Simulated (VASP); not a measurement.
Computed with LDA (Ceperley-Alder, Perdew-Zunger), VASP's LDA PAW potentials (set 64) (plane waves; VASP).

A VASP calculation is set up with these files.

File KPOINTS:
```
Regular mesh
0
Gamma
  12 12 3
0 0 0
```

### POSCAR
```
MoSe2
1
    1.5240945136    -2.6398118142     0.0000000000
    1.5240945136     2.6398118142    -0.0000000000
    0.0000000000     0.0000000000    11.3810130308
Mo Se
2 4
Direct
  0.3333330000   0.6666670000   0.2500000000
  0.6666670000   0.3333330000   0.7500000000
  0.3333330000   0.6666670000   0.8976915888
  0.6666670000   0.3333330000   0.3976915888
  0.6666670000   0.3333330000   0.1023084112
  0.3333330000   0.6666670000   0.6023084112
```

**INCAR**
```
ISMEAR = 1
SYSTEM = MoSe2
ALGO = Normal
NSW = 40   ! most ionic steps
PSTRESS = 450
EDIFF = 1E-6   ! SCF stop (eV)
LREAL = F   ! projection in real space or not
LWAVE = F
EDIFFG = -0.02
PREC = Accurate
LMAXMIX = 4
LASPH = T
ISIF = 3   ! ions, shape and volume
SIGMA = 0.1   ! width (eV)
LCHARG = F
ENCUT = 500   ! plane-wave cut-off (eV)
IBRION = 2   ! conjugate gradients
NELM = 100
```

POTCAR, in this order: Mo_sv Se (LDA.64 set). Program: vasp_std.

What VASP printed:

**OSZICAR**
```
...
DAV:   3    -0.363430970787E+02    0.20763E+01   -0.61285E+00  2459   0.149E+01    0.528E+00
DAV:   4    -0.359822782342E+02    0.36082E+00   -0.18711E+00  2650   0.103E+01    0.921E+00
DAV:   5    -0.359647698975E+02    0.17508E-01   -0.11732E-01  2734   0.208E+00    0.289E+00
DAV:   6    -0.359589925205E+02    0.57774E-02   -0.71124E-02  2616   0.173E+00    0.201E-01
DAV:   7    -0.359589834068E+02    0.91137E-05   -0.19102E-03  2804   0.269E-01    0.110E-01
DAV:   8    -0.359589615477E+02    0.21859E-04   -0.10908E-04  2744   0.573E-02    0.842E-02
DAV:   9    -0.359589509266E+02    0.10621E-04   -0.35281E-05  2755   0.451E-02    0.149E-02
DAV:  10    -0.359589509756E+02   -0.49055E-07   -0.11909E-06  1812   0.675E-03
   2 F= -.15235468E+02 E0= -.15235493E+02  d E =0.258272E+01
       N       E                     dE             d eps       ncg     rms          rms(c)
DAV:   1    -0.573504118662E+02   -0.21391E+02   -0.36144E+02  2420   0.167E+02    0.348E+01
DAV:   2    -0.494385213564E+02    0.79119E+01   -0.17518E+02  2737   0.878E+01    0.169E+01
DAV:   3    -0.427354051205E+02    0.67031E+01   -0.35108E+01  2562   0.287E+01    0.138E+01
DAV:   4    -0.426919206653E+02    0.43484E-01   -0.27138E+00  2624   0.808E+00    0.650E+00
DAV:   5    -0.426019711630E+02    0.89950E-01   -0.89135E-01  2659   0.621E+00    0.135E+00
DAV:   6    -0.425973508222E+02    0.46203E-02   -0.80458E-02  2772   0.184E+00    0.694E-01
DAV:   7    -0.426002297360E+02   -0.28789E-02   -0.55238E-03  2707   0.405E-01    0.277E-01
DAV:   8    -0.425999684008E+02    0.26134E-03   -0.45094E-03  2736   0.324E-01    0.127E-01
DAV:   9    -0.425999538488E+02    0.14552E-04   -0.50390E-04  2910   0.136E-01    0.554E-02
DAV:  10    -0.425999552198E+02   -0.13710E-05   -0.15050E-05  2459   0.202E-02    0.397E-02
DAV:  11    -0.425999496248E+02    0.55950E-05   -0.44985E-05  2853   0.353E-02    0.186E-02
DAV:  12    -0.425999483119E+02    0.13130E-05   -0.77976E-06  2290   0.122E-02    0.650E-03
DAV:  13    -0.425999484351E+02   -0.12319E-06   -0.59401E-07  1388   0.505E-03
   3 F= -.18031719E+02 E0= -.18031385E+02  d E =-.213530E+00
       N       E                     dE             d eps       ncg     rms          rms(c)
DAV:   1    -0.425382706804E+02    0.61678E-01   -0.89053E-02  2433   0.255E+00    0.875E-01
DAV:   2    -0.425357483038E+02    0.25224E-02   -0.23426E-02  2644   0.107E+00    0.180E-01
DAV:   3    -0.425349794650E+02    0.76884E-03   -0.67365E-03  2528   0.391E-01    0.120E-01
DAV:   4    -0.425348061620E+02    0.17330E-03   -0.95205E-04  2574   0.212E-01    0.506E-02
DAV:   5    -0.425348109500E+02   -0.47881E-05   -0.83041E-05  3103   0.531E-02    0.562E-02
DAV:   6    -0.425348077331E+02    0.32170E-05   -0.39420E-05  2392   0.300E-02    0.904E-03
DAV:   7    -0.425348074889E+02    0.24411E-06   -0.55322E-06  2335   0.178E-02
   4 F= -.18032638E+02 E0= -.18032260E+02  d E =-.214448E+00
       N       E                     dE             d eps       ncg     rms          rms(c)
DAV:   1    -0.423614448006E+02    0.17336E+00   -0.80083E+00  2505   0.192E+01    0.301E+00
DAV:   2    -0.422579255958E+02    0.10352E+00   -0.57363E-01  2706   0.536E+00    0.140E+00
DAV:   3    -0.422374339299E+02    0.20492E-01   -0.58475E-02  2853   0.123E+00    0.903E-01
DAV:   4    -0.422331647773E+02    0.42692E-02   -0.29495E-02  2695   0.119E+00    0.102E+00
DAV:   5    -0.422318778026E+02    0.12870E-02   -0.10040E-02  2819   0.531E-01    0.980E-02
DAV:   6    -0.422317077042E+02    0.17010E-03   -0.15895E-03  2749   0.285E-01    0.607E-02
DAV:   7    -0.422316991123E+02    0.85918E-05   -0.11598E-04  2685   0.536E-02    0.207E-02
DAV:   8    -0.422316973182E+02    0.17941E-05   -0.14551E-05  2461   0.218E-02    0.722E-03
DAV:   9    -0.422316973108E+02    0.73933E-08   -0.42465E-07  1542   0.376E-03
   5 F= -.18094083E+02 E0= -.18094014E+02  d E =-.614455E-01
       N       E                     dE             d eps       ncg     rms          rms(c)
DAV:   1    -0.422546303518E+02   -0.22933E-01   -0.30075E-02  2497   0.118E+00    0.184E-01
DAV:   2    -0.422542453644E+02    0.38499E-03   -0.23716E-03  2696   0.345E-01    0.915E-02
DAV:   3    -0.422541634313E+02    0.81933E-04   -0.26964E-04  2869   0.811E-02    0.546E-02
DAV:   4    -0.422541461746E+02    0.17257E-04   -0.12203E-04  2718   0.766E-02    0.638E-02
DAV:   5    -0.422541410544E+02    0.51201E-05   -0.30003E-05  2786   0.301E-02    0.696E-03
DAV:   6    -0.422541404722E+02    0.58226E-06   -0.51290E-06  2260   0.156E-02
   6 F= -.18094349E+02 E0= -.18094206E+02  d E =-.617111E-01
       N       E                     dE             d eps       ncg     rms          rms(c)
DAV:   1    -0.421661059141E+02    0.88035E-01   -0.12077E+00  2440   0.803E+00    0.157E+00
DAV:   2    -0.421457045409E+02    0.20401E-01   -0.26255E-01  2739   0.313E+00    0.752E-01
DAV:   3    -0.421370701338E+02    0.86344E-02   -0.43924E-02  2715   0.111E+00    0.257E-01
DAV:   4    -0.421356880128E+02    0.13821E-02   -0.62045E-03  2778   0.520E-01    0.128E-01
DAV:   5    -0.421357184051E+02   -0.30392E-04   -0.26950E-04  2822   0.960E-02    0.102E-01
DAV:   6    -0.421356963155E+02    0.22090E-04   -0.11410E-04  2849   0.561E-02    0.133E-02
DAV:   7    -0.421356932177E+02    0.30978E-05   -0.20441E-05  2820   0.247E-02    0.261E-03
DAV:   8    -0.421356931355E+02    0.82134E-07   -0.53983E-07  1437   0.428E-03
   7 F= -.18098050E+02 E0= -.18098172E+02  d E =-.370113E-02
       N       E                     dE             d eps       ncg     rms          rms(c)
DAV:   1    -0.421624406179E+02   -0.26747E-01   -0.51116E-02  2432   0.166E+00    0.323E-01
DAV:   2    -0.421615619369E+02    0.87868E-03   -0.11192E-02  2739   0.653E-01    0.155E-01
DAV:   3    -0.421611948759E+02    0.36706E-03   -0.18887E-03  2715   0.230E-01    0.530E-02
DAV:   4    -0.421611360318E+02    0.58844E-04   -0.26390E-04  2770   0.108E-01    0.278E-02
DAV:   5    -0.421611373773E+02   -0.13455E-05   -0.11099E-05  2815   0.192E-02    0.214E-02
DAV:   6    -0.421611363569E+02    0.10204E-05   -0.53798E-06  2425   0.122E-02    0.262E-03
DAV:   7    -0.421611362331E+02    0.12377E-06   -0.77593E-07  1290   0.532E-03
   8 F= -.18098327E+02 E0= -.18098426E+02  d E =-.397876E-02
       N       E                     dE             d eps       ncg     rms          rms(c)
DAV:   1    -0.423301432532E+02   -0.16901E+00   -0.76212E-01  2384   0.684E+00    0.207E+00
DAV:   2    -0.423145584197E+02    0.15585E-01   -0.79695E-02  2656   0.208E+00    0.338E-01
DAV:   3    -0.423115035031E+02    0.30549E-02   -0.22736E-02  2680   0.710E-01    0.298E-01
DAV:   4    -0.423105388150E+02    0.96469E-03   -0.56442E-03  2770   0.500E-01    0.121E-01
DAV:   5    -0.423105487970E+02   -0.99820E-05   -0.30227E-04  2874   0.100E-01    0.114E-01
DAV:   6    -0.423105364517E+02    0.12345E-04   -0.13540E-04  2754   0.589E-02    0.170E-02
DAV:   7    -0.423105353382E+02    0.11135E-05   -0.20002E-05  2608   0.327E-02    0.117E-02
DAV:   8    -0.423105351675E+02    0.17064E-06   -0.13017E-06  1668   0.675E-03
   9 F= -.18096256E+02 E0= -.18096368E+02  d E =0.207112E-02
       N       E                     dE             d eps       ncg     rms          rms(c)
DAV:   1    -0.422200915622E+02    0.90444E-01   -0.34429E-01  2384   0.459E+00    0.142E+00
DAV:   2    -0.422130280242E+02    0.70635E-02   -0.34961E-02  2656   0.138E+00    0.222E-01
DAV:   3    -0.422116542376E+02    0.13738E-02   -0.94005E-03  2711   0.460E-01    0.187E-01
DAV:   4    -0.422112608674E+02    0.39337E-03   -0.23610E-03  2771   0.324E-01    0.883E-02
DAV:   5    -0.422112604130E+02    0.45433E-06   -0.12008E-04  2801   0.650E-02    0.779E-02
DAV:   6    -0.422112548827E+02    0.55303E-05   -0.56961E-05  2747   0.377E-02    0.113E-02
DAV:   7    -0.422112544926E+02    0.39014E-06   -0.77421E-06  2571   0.204E-02
  10 F= -.18098970E+02 E0= -.18099074E+02  d E =-.642455E-03
```

OUTCAR:
```
------------------------ aborting loop because EDIFF is reached ----------------------------------------
  FORCE on cell =-STRESS in cart. coord.  units (eV):
  Direction    XX          YY          ZZ          XY          YZ          ZX
  --------------------------------------------------------------------------------------
  Total       24.1509327     24.1510332     24.0726953      0.0000000      0.0000000      0.0000000
  in kB      450.7212783    450.7231526    449.2611568      0.0000000      0.0000000      0.0000000
  external PRESSURE =       0.2351959 kB  Pullay stress =     450.0000000 kB
  volume of cell :       85.85
      direct lattice vectors                 reciprocal lattice vectors
     1.489427481 -2.579769435 -0.000000000     0.335699459 -0.193815770 -0.000000000
     1.489427481  2.579769435 -0.000000000     0.335699459  0.193815770  0.000000000
     0.000000000 -0.000000000 11.171363362     0.000000000  0.000000000  0.089514589
  FREE ENERGIE OF THE ION-ELECTRON SYSTEM (eV)
  ---------------------------------------------------
  free  energy   TOTEN  =       -42.2112544926 eV

  energy  without entropy=      -42.2115659605  energy(sigma->0) =      -42.21135832
  enthalpy is  TOTEN    =       -18.0989699158 eV   P V=       24.1122845768

 reached required accuracy - stopping structural energy minimisation
```
(Selected blocks of OUTCAR.)

CONTCAR:
```
MoSe2
   1.00000000000000
     1.4894274809546511   -2.5797694350307290   -0.0000000000000000
     1.4894274809546511    2.5797694350307290   -0.0000000000000000
     0.0000000000000000   -0.0000000000000000   11.1713633622797506
  Mo              Se
     2     4
Direct
     0.3333330000000032    0.6666669999999968    0.2500000000000000
     0.6666669999999968    0.3333330000000032    0.7500000000000000
     0.3333330000000032    0.6666669999999968    0.9010626128937846
     0.6666669999999968    0.3333330000000032    0.4010626128937846
     0.6666669999999968    0.3333330000000032    0.0989373871062153
     0.3333330000000032    0.6666669999999968    0.5989373871062154
```

Energy and stress use the plane-wave basis of the starting cell.

The compound is MoSe2 in the 2H layered structure. This run relaxes it under an external pressure of 45 GPa. Symmetry was kept, so distortions that lower it aren't found.
